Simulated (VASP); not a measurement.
All values below come from r2SCAN meta-GGA, VASP's PBE PAW potentials (set 64) (plane waves; VASP). Each cell was relaxed at this level, without spin-orbit coupling.

Task: Which of these comes out without a gap?
A) Ir, Fm-3m (225)
B) BaS, Fm-3m (225)
C) BeS, F-43m (216)
D) Al2CdS4, I-4 (82)

Result: A, Ir, Fm-3m (225). The others have gaps of 2.51 eV (BaS, Fm-3m (225)), 3.61 eV (BeS, F-43m (216)), 3.40 eV (Al2CdS4, I-4 (82)).
